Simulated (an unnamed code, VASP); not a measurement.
# Cu (Cu(100), 7 layers): VASP beside the unnamed code, part 2 of 2

Wanted: the spread between two codes on one cell, functional and k mesh. Of the first pair: The structure shown is the start of the unnamed-code relaxation below; VASP solves that cell, so the two are compared at the walk's first step.

VASP 6.6.1 and the unnamed code.

So far: Set-up; the unnamed code: relaxation, PBE; VASP: single point, PBE, start cell, pair 1.

**3. VASP: single point, PBE, start cell, pair 1 (continued)**

Level of this step: PBE; plane waves and PAW (Cu) (VASP).

Numbers of over 12 decimals in the logs are rounded to 6 here.

From OUTCAR (step 3):

```text
ion  position               nearest neighbor table
   1  0.000  0.000  0.298-   2 2.55   2 2.55   2 2.55   2 2.55
   2  0.500  0.500  0.365-   1 2.55   1 2.55   1 2.55   1 2.55   3 2.55   3 2.55   3 2.55   3 2.55

  LATTYP: Found a simple tetragonal cell.
 ALAT       =     2.5526554801
 C/A-ratio  =    10.5106232350

 Subroutine GETGRP returns: Found 16 space group operations
 (whereof 16 operations were pure point group operations)

The static configuration has the point symmetry D_4h.

 Found     21 irreducible k-points:

   k-points           NKPTS =     21   k-points in BZ     NKDIM =     21   number of bands    NBANDS=     47

   dimension x,y,z NGX =    20 NGY =   20 NGZ =  200
   dimension x,y,z NGXF=    40 NGYF=   40 NGZF=  400

   ENCUT  =  520.0 eV  38.22 Ry    6.18 a.u.   4.75  4.75 49.89*2*pi/ulx,y,z

   NELECT =      77.0000    total number of electrons

 k-points in reciprocal lattice and weights: Automatic mesh
   0.00000000  0.00000000  0.00000000       0.010
   0.10000000  0.00000000  0.00000000       0.040
   0.20000000  0.00000000  0.00000000       0.040
   0.30000000  0.00000000  0.00000000       0.040
   0.40000000  0.00000000  0.00000000       0.040
   0.50000000  0.00000000  0.00000000       0.020
   0.10000000  0.10000000  0.00000000       0.040
   0.20000000  0.10000000  0.00000000       0.080
   0.30000000  0.10000000  0.00000000       0.080
[...]
0.50000000  0.40000000  0.00000000       0.040
   0.50000000  0.50000000  0.00000000       0.010

 dipolmoment           0.000000      0.000000      0.000000 electrons x Angstroem

 average (electrostatic) potential at core
       1 -69.6486       2 -70.0648       3 -70.0476       4 -70.0503       5 -70.0476
       6 -70.0648       7 -69.6486

 E-fermi :   1.2137

 k-point     1 :       0.0000    0.0000    0.0000
  band No.  band energies     occupation
    ...
     37      -0.2462      2.00000
     38      -0.2450      2.00000
     39      -0.2414      2.00000
     40      -0.2414      2.00000
     41       0.1405      1.99996
     42       1.5936      0.04380
     43       2.4979      0.00001
     44       5.5021      0.00000
     45       5.7998      0.00000
     46       6.6329      0.00000
    ...

 k-point     2 :       0.1000    0.0000    0.0000
  band No.  band energies     occupation
    ...
     37      -0.3280      2.00000
     38      -0.3218      2.00000
     39      -0.2607      2.00000
     40      -0.2250      2.00000
     41       0.6447      1.99326
     42       2.0381      0.00053
     43       3.0149      0.00000
     44       5.7306      0.00000
     45       6.0402      0.00000
     46       6.8526      0.00000
    ...

 k-point     3 :       0.2000    0.0000    0.0000
  band No.  band energies     occupation
    ...
     36      -0.4040      2.00000
     37      -0.3478      2.00000
     38      -0.2683      2.00000
     39      -0.2550      2.00000
     40       0.1837      1.99993
     41       1.4995      0.10855
     42       3.0278      0.00000
     43       4.2020      0.00000
     44       6.4109      0.00000
     45       6.7623      0.00000
    ...

  Total       -0.2239879     -0.2239879      0.5577779      0.0000000      0.0000000      0.0000000
  in kB       -2.0527216     -2.0527216      5.1117171      0.0000000      0.0000000      0.0000000
  external PRESSURE =       0.3354246 kB  Pullay stress =       0.0000000 kB

  energy-cutoff  :      520.00
  volume of cell :      174.83
      direct lattice vectors                 reciprocal lattice vectors
     2.552655480  0.000000000  0.000000000     0.391748909  0.000000000  0.000000000
     0.000000000  2.552655480  0.000000000     0.000000000  0.391748909  0.000000000
     0.000000000  0.000000000 26.830000000     0.000000000  0.000000000  0.037271711

 POSITION                                       TOTAL-FORCE (eV/Angst)
 -----------------------------------------------------------------------------------
      0.00000      0.00000      8.00000        -0.000000      0.000000      0.084873
      1.27633      1.27633      9.80500        -0.000000      0.000000     -0.217698
      0.00000      0.00000     11.61000        -0.000000      0.000000      0.002995
      1.27633      1.27633     13.41500        -0.000000      0.000000      0.000000
      0.00000      0.00000     15.22000         0.000000     -0.000000     -0.002995
      1.27633      1.27633     17.02500        -0.000000      0.000000      0.217698
      0.00000      0.00000     18.83000         0.000000      0.000000     -0.084873
 -----------------------------------------------------------------------------------
    total drift:                               -0.000000      0.000000      0.000000

  FREE ENERGIE OF THE ION-ELECTRON SYSTEM (eV)
  ---------------------------------------------------
  free  energy   TOTEN  =       -24.9355976354 eV

  energy  without entropy=      -24.8607254837  energy(sigma->0) =      -24.89816156

 vacuum level on the upper side and lower side of the slab         5.765         5.765

 total charge
# of ion       s       p       d       tot
------------------------------------------
    1        0.442   0.259   9.208   9.909
    2        0.445   0.380   9.175  10.000
    3        0.447   0.388   9.172  10.006
    4        0.449   0.385   9.172  10.007
    5        0.447   0.388   9.172  10.006
    6        0.445   0.380   9.175  10.000
    7        0.442   0.259   9.208   9.909
--------------------------------------------------
tot          3.119   2.437  64.281  69.837

[... 3 further parts left out ...]
```

**4. Side by side**

Known differences besides the potentials themselves: the data sets hold 133 valence electrons in the unnamed code (on its default PAW (the set named soft_2) files) and 77 in VASP; the cutoff is 420 eV in the unnamed code and 520 eV in VASP. Total energies have different zeros and are not compared.

Forces (eV/Å; atoms numbered as in POSCAR):

```tsv
atom	unnamed code x, y, z	VASP x, y, z
Cu1	0.000, 0.000, 0.113	0.000, 0.000, 0.085
Cu2	0.000, 0.000, -0.219	0.000, 0.000, -0.218
Cu3	0.000, 0.000, 0.005	0.000, 0.000, 0.003
Cu4	0.000, 0.000, 0.000	0.000, 0.000, 0.000
Cu5	0.000, 0.000, -0.005	0.000, 0.000, -0.003
Cu6	0.000, 0.000, 0.219	0.000, 0.000, 0.218
Cu7	0.000, 0.000, -0.113	0.000, 0.000, -0.085
```

The forces differ by 8.6 meV/Å r.m.s., which is 11.9 % of the r.m.s. force of 0.072 eV/Å (both taken over all components). Where the cell holds vacuum, a pressure given here is an average over it and none of the material.

**5. The unnamed code: relaxation, PBE**

This run makes the geometry at which the two programs are then compared.

The structure compared here is the end of the unnamed-code relaxation.

This is the run of step 2 again, met here at its other cell.

**6. VASP: single point, PBE, relaxed atoms in a fixed cell, pair 2**

The same cell, functional, mesh and smearing now go to VASP, with its own data sets.

File INCAR:

```
SYSTEM = Cu
PREC = Accurate
ENCUT = 520
EDIFF = 1E-06
NELM = 120
ISMEAR = -1
SIGMA = 0.1
LREAL = .FALSE.
ALGO = Normal
GGA = PE
NBANDS = 47
LASPH = .TRUE.
LORBIT = 11
LWAVE = .FALSE.
LCHARG = .FALSE.
ISIF = 2
LDIPOL = .TRUE.
IDIPOL = 3
DIPOL = 0.5 0.5 0.5
LVHAR = .TRUE.
GGA_COMPAT = .FALSE.
NELMDL = -8
KPAR = 2
```

File POSCAR:

```
Cu
1.0
    2.5526554801      0.0000000000      0.0000000000
    0.0000000000      2.5526554801      0.0000000000
    0.0000000000      0.0000000000     26.8300000000
Cu
7
Direct
    0.0000000000      0.0000000000      0.2982998025
    0.5000000000      0.5000000000      0.3643813406
    0.0000000000      0.0000000000      0.4327245621
    0.5000000000      0.5000000000      0.5000000000
    0.0000000000      0.0000000000      0.5672754379
    0.5000000000      0.5000000000      0.6356186594
    0.0000000000      0.0000000000      0.7017001975
```

File KPOINTS:

```
Automatic mesh
0
Gamma
10 10 1
0 0 0
```

PAW data sets: Cu (PBE family, release 64).

The run is started by

```console
mpirun -np 2 vasp_std
```

Output:

```text
[... set-up lines as in an earlier step ...]
 entering main loop
       N       E                     dE             d eps       ncg     rms          rms(c)
DAV:   1     0.692217083542E+03    0.69222E+03   -0.34038E+04  1974   0.228E+03
DAV:   2     0.507783390796E+02   -0.64144E+03   -0.62240E+03  1974   0.442E+02
DAV:   3    -0.279355014517E+02   -0.78714E+02   -0.73636E+02  2114   0.208E+02
DAV:   4    -0.307067168915E+02   -0.27712E+01   -0.27545E+01  2198   0.521E+01
[...]
DAV:  26    -0.249419026055E+02   -0.78936E-05   -0.65343E-07  1249   0.133E-02    0.479E-04
DAV:  27    -0.249419062392E+02   -0.36338E-05   -0.31524E-07  1248   0.610E-03    0.699E-04
DAV:  28    -0.249419069480E+02   -0.70876E-06   -0.78277E-08  1218   0.489E-03
   1 F= -.24941907E+02 E0= -.24904469E+02  d E =-.748753E-01
```

OUTCAR, selected parts (step 6):

```text
  Total       -0.1711854     -0.1711854      0.5971724      0.0000000     -0.0000000      0.0000000
  in kB       -1.5688166     -1.5688166      5.4727448      0.0000000     -0.0000000      0.0000000
  external PRESSURE =       0.7783705 kB  Pullay stress =       0.0000000 kB

 POSITION                                       TOTAL-FORCE (eV/Angst)
 -----------------------------------------------------------------------------------
      0.00000      0.00000      8.00338         0.000000     -0.000000     -0.030610
      1.27633      1.27633      9.77635         0.000000      0.000000      0.004601
      0.00000      0.00000     11.61000         0.000000     -0.000000     -0.097627
      1.27633      1.27633     13.41500         0.000000      0.000000     -0.000000
      0.00000      0.00000     15.22000         0.000000      0.000000      0.097627
      1.27633      1.27633     17.05365        -0.000000     -0.000000     -0.004601
      0.00000      0.00000     18.82662        -0.000000      0.000000      0.030610
 -----------------------------------------------------------------------------------
    total drift:                               -0.000000      0.000000      0.000000

  FREE ENERGIE OF THE ION-ELECTRON SYSTEM (eV)
  ---------------------------------------------------
  free  energy   TOTEN  =       -24.9419069480 eV

  energy  without entropy=      -24.8670316874  energy(sigma->0) =      -24.90446932

[... 2 parts as in an earlier step ...]

[... 1 further part left out ...]
[key lines of the parts left out:]
E-fermi :   1.2228
```

**7. Comparison**

What differs besides the data sets and the points named for the pairs above, as far as they apply: the data sets hold 133 valence electrons in the unnamed code (on its default PAW (the set named soft_2) files) and 77 in VASP. Total energies have different zeros and are not compared.

Both answers:

```tsv
quantity	unnamed code	VASP	difference
work function, lower of the two faces (eV)	4.56	4.54	+0.02
work function, higher of the two faces (eV)	4.56	4.54	+0.02
```

Forces (eV/Å; atoms numbered as in POSCAR):

```tsv
atom	unnamed code x, y, z	VASP x, y, z
Cu1	0.000, 0.000, -0.003	0.000, 0.000, -0.031
Cu2	0.000, 0.000, 0.001	0.000, 0.000, 0.005
Cu3	0.000, 0.000, -0.096	0.000, 0.000, -0.098
Cu4	0.000, 0.000, 0.000	0.000, 0.000, 0.000
Cu5	0.000, 0.000, 0.096	0.000, 0.000, 0.098
Cu6	0.000, 0.000, -0.001	0.000, 0.000, -0.005
Cu7	0.000, 0.000, 0.003	0.000, 0.000, 0.031
```

The forces differ by 8.8 meV/Å r.m.s., which is 27.7 % of the r.m.s. force of 0.032 eV/Å (both taken over all components). Where the cell holds vacuum, a pressure given here is an average over it and none of the material.

**8. Results**

```json
{
  "r.m.s. force difference (single point, PBE, start cell, pair 1)": "8.6 meV/Å",
  "r.m.s. force difference (single point, PBE, relaxed atoms in a fixed cell, pair 2)": "8.8 meV/Å"
}
```

**Reading.** The r.m.s. force difference is 8.8 meV/Å (single point, PBE, relaxed atoms in a fixed cell, pair 2), within the 12 meV/Å picked in this series as the mark of a large difference. The data sets hold unlike numbers of valence electrons (133 in the unnamed code and 77 in VASP), so part of the differences may come from the potentials. Such differences can come from data sets, numerical settings and the points named under the comparisons, not from the functional's error against experiment.

[Lines on the potential files, build, host, timing and source positions are cut from VASP's logs without a mark.]

[Logs are printed without paths, hosts, clocks, repeated set-up lines and the standing remarks that a program may print on its own settings, such as how far it seeks lower states.]

[Hosts, paths, dates, database ids (printed as entryN), source tags and the programs' standing remarks are cut or masked in the printed files.]

[VASP runs that did not converge can be left out without a line of their own.]
